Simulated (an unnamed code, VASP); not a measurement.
# Cross-check of Ga8Si3O18 between VASP and the unnamed code, part 3 of 3

One calculation is typed for both programs; each brings its own data sets. How far apart do they land? Of the first pair: The structure shown is the start of the unnamed-code relaxation below; VASP solves that cell, so the two are compared at the walk's first step.

VASP 6.6.1 and the unnamed code.

So far. Step 3 (VASP: single point, PBE, start cell, pair 1): The run ends at a pressure of 24.18 GPa, with forces up to 3.8 eV/Å.

### 6. VASP: single point, PBE, relaxed cell, pair 2

Level of this step: PBE; plane waves and PAW (Si, Ga_d, O) (VASP).

The same cell, functional, mesh and smearing now go to VASP, with its own data sets.

The input, INCAR:

```
SYSTEM = Ga8Si3O18
PREC = Accurate
ENCUT = 600
EDIFF = 1E-06
NELM = 120
ISMEAR = -1
SIGMA = 0.05
LREAL = .FALSE.
ALGO = Normal
GGA = PE
NBANDS = 132
LORBIT = 11
LWAVE = .FALSE.
LCHARG = .FALSE.
ISIF = 2
LASPH = .TRUE.
GGA_COMPAT = .FALSE.
EFERMI = MIDGAP
KPAR = 4
```

The input, POSCAR:

```
Ga8Si3O18
1.0
    7.2179761421     -0.1196485475      0.1113083037
   -0.1196485475      7.3719817868      0.0265097200
    0.1113083037      0.0265097200      7.2107104485
Si Ga O
3 8 18
Direct
    0.4001447107      0.8346240098      0.2460984174
    0.9814347911      0.2354999732      0.6545477334
    0.6380538523      0.2051974385      0.9129047836
    0.0843999491      0.6522552374      0.5529581918
    0.8919447692      0.4708072457      0.1437166408
    0.8087369829      0.0491883294      0.2699331113
    0.6916663119      0.6821583079      0.5111133546
    0.6019438377      0.7425977417      0.9019186246
    0.1944841137      0.1487323294      0.0340763128
    0.2860724167      0.5010946842      0.8601073996
    0.9815103661      0.8515400220      0.8786542857
    0.2659205466      0.7457948055      0.4009739550
    0.6555812668      0.9879792047      0.8892392873
    0.9346405457      0.1622997729      0.4513352077
    0.4287930992      0.2847651471      0.8965356075
    0.7256151000      0.2570158825      0.1241473389
    0.4276454006      0.6785740188      0.0834386477
    0.6183100672      0.8674002375      0.3389361347
    0.8738401544      0.5511859062      0.3852192557
    0.9981937199      0.9719917694      0.1145847893
    0.8843031586      0.8005055093      0.6332308956
    0.3681039651      0.0369215290      0.1706314320
    0.1872074384      0.7223773696      0.7986084170
    0.8233240447      0.6570593483      0.9899221846
    0.0883495282      0.0908972645      0.7889732760
    0.1225796927      0.3909084008      0.0606319797
    0.5255440376      0.6132602475      0.6987316975
    0.1322600884      0.4105977957      0.6424559723
    0.7868910443      0.3002604713      0.7613960658
```

The input, KPOINTS:

```
Automatic mesh
0
Gamma
2 2 2
0 0 0
```

Potentials, in the order of the species: Si, Ga_d and O (PBE family, release 64).

Started as:

```
$ mpirun -np 4 vasp_std
```

Log:

```text
[banner, memory and clock lines left out]
running    4 mpi-ranks, on    1 nodes
[...]
[... a notice as in an earlier step ...]

 LDA part: xc-table for (Slater+PW92), standard interpolation
 POSCAR, INCAR and KPOINTS ok, starting setup
[...]
entering main loop
       N       E                     dE             d eps       ncg     rms          rms(c)
DAV:   1     0.430482494372E+04    0.43048E+04   -0.99276E+04  2448   0.285E+03
DAV:   2     0.109343603247E+04   -0.32114E+04   -0.29638E+04  2112   0.919E+02
DAV:   3    -0.709146644763E+02   -0.11644E+04   -0.11026E+04  2836   0.343E+02
DAV:   4    -0.207299968688E+03   -0.13639E+03   -0.13440E+03  2536   0.129E+02
[...]
DAV:  17    -0.187110682783E+03   -0.61941E-06   -0.47883E-05  2920   0.671E-02    0.616E-03
DAV:  18    -0.187110684055E+03   -0.12713E-05   -0.29412E-05  2792   0.299E-02    0.323E-03
DAV:  19    -0.187110683815E+03    0.23939E-06   -0.19788E-06  1696   0.153E-02
   1 F= -.18711068E+03 E0= -.18711068E+03  d E =-.205555E-10
```

Parts of OUTCAR (step 6):

```text
  Total        0.2759845      0.4054075      0.3332171     -0.0282380     -0.0422910      0.0335614
  in kB        1.1530399      1.6937582      1.3921531     -0.1179758     -0.1766884      0.1402165
  external PRESSURE =       1.4129837 kB  Pullay stress =       0.0000000 kB

 POSITION                                       TOTAL-FORCE (eV/Angst)
 -----------------------------------------------------------------------------------
      2.81577      6.11148      1.84121         0.008063     -0.026756      0.017429
      7.12865      1.63603      4.83524         0.001402      0.012435     -0.026003
      4.68252      1.46057      6.65915        -0.011713      0.036426     -0.002496
      0.59270      4.81297      4.01391         0.052052      0.008517     -0.043908
      6.39770      3.36787      1.14806         0.006026      0.003501      0.005132
      5.86160      0.27301      2.03773         0.018327      0.001845      0.037319
      4.96770      4.95965      3.78056        -0.017881     -0.016219     -0.004936
      4.35636      5.42630      6.59016         0.002708      0.014850      0.001963
      1.38978      1.07409      0.27130         0.030523      0.002157      0.019213
      2.10065      3.68263      6.24711         0.034845      0.024686      0.004554
      7.08043      6.18339      6.46755         0.010726      0.005958      0.004585
      1.87481      5.47680      2.94068        -0.025596     -0.011686      0.019039
      4.71274      7.22850      6.51121         0.003923     -0.019150      0.000260
      6.77703      1.09661      3.36278        -0.015389     -0.004028     -0.008339
[...]
-----------------------------------------------------------------------------------
    total drift:                               -0.001318     -0.000094     -0.002663

  FREE ENERGIE OF THE ION-ELECTRON SYSTEM (eV)
  ---------------------------------------------------
  free  energy   TOTEN  =      -187.1106838151 eV

  energy  without entropy=     -187.1106838151  energy(sigma->0) =     -187.11068382

[... 1 part as in an earlier step ...]

[... 2 further parts left out ...]
[key lines of the parts left out:]
E-fermi :   2.8181
```

The run ends at a pressure of 0.14 GPa, with forces up to 0.069 eV/Å.

### 7. Comparison

What differs besides the data sets and the points named for the pairs above, as far as they apply: the cutoff is 420 eV in the unnamed code and 600 eV in VASP; the unnamed code's pressure holds a Pulay correction, VASP's none. Total energies have different zeros and are not compared.

The two programs side by side:

```
              quantity  unnamed  VASP  difference
        pressure (GPa)    0.01   0.14       -0.14
gap on the k mesh (eV)   2.534  2.505      +0.029
```

The largest component of a force difference here is 47 meV/Å. A gap on the mesh is an upper bound, since the band edges may lie between its points.

### 8. What came out

```yaml
r_m_s_force_difference_single_point_pbe_start_cell_pair_1: 2.8 % of the r.m.s. force
r_m_s_force_difference_single_point_pbe_relaxed_cell_pair_2: 17 meV/Å
```

What this shows: The r.m.s. force difference is 17 meV/Å (single point, PBE, relaxed cell, pair 2), beyond the 12 meV/Å picked in this series as the mark of a large difference. What causes the difference of the single point, PBE, relaxed cell, pair 2 pair stays open here. Such differences can come from data sets, numerical settings and the points named under the comparisons, not from the functional's error against experiment.

[Lines on the potential files, build, host, timing and source positions are cut from VASP's logs without a mark.]

[Logs are printed without paths, hosts, clocks, repeated set-up lines and the standing remarks that a program may print on its own settings, such as how far it seeks lower states.]

[Hosts, paths, dates, database ids (printed as entryN), source tags and the programs' standing remarks are cut or masked in the printed files.]

[VASP runs that did not converge can be left out without a line of their own.]
